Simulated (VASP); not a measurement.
A convergence study with VASP on HgTe (zinc blende): one setting is varied, all else stays as given below, so the limit is that of these other settings. ε∞ is the independent-particle value, without spin–orbit coupling. HgTe has no gap at this level, so ε∞ itself depends strongly on the k-mesh and smearing; only its change with the number of bands is studied here.

```
CELL_PARAMETERS angstrom
      0.00000     3.23000     3.23000
      3.23000     0.00000     3.23000
      3.23000     3.23000     0.00000
ATOMIC_POSITIONS crystal
  Hg 0.00000 0.00000 0.00000
  Te 0.25000 0.25000 0.25000
```

Computed with LDA (Ceperley-Alder, Perdew-Zunger), VASP's LDA PAW potentials (set 64) (plane waves; VASP 6.6.1). The tightest run used: 550 eV cut-off, 6×6×6 Γ-centred mesh, Gaussian smearing of 0.050 eV, potentials Hg Te.

Task: The settings run are NBANDS = 10; NBANDS = 11; NBANDS = 13; NBANDS = 17; NBANDS = 25; NBANDS = 41; NBANDS = 73; NBANDS = 137. From which on does the mean ε∞ stay within 0.3  of the tightest run?

Result: From NBANDS = 17 on: it is off by 0.25 there and by no more than 0.3 in any finer run, while NBANDS = 13 is off by 0.47.
| setting | mean ε∞ | bands | difference judged () |
|---|---|---|---|
| NBANDS = 10 | 20.44 | 10 | 2.93 |
| NBANDS = 11 | 21.91 | 11 | 1.46 |
| NBANDS = 13 | 22.90 | 13 | 0.47 |
| NBANDS = 17 | 23.12 | 17 | 0.25 |
| NBANDS = 25 | 23.22 | 25 | 0.16 |
| NBANDS = 41 | 23.28 | 41 | 0.10 |
| NBANDS = 73 | 23.32 | 73 | 0.05 |
| NBANDS = 137 | 23.38 | 137 | 0.00 |

VASP warned of too few bands at NBANDS = 10.

The compound is HgTe in the zinc blende structure. The cell was not relaxed at this level.
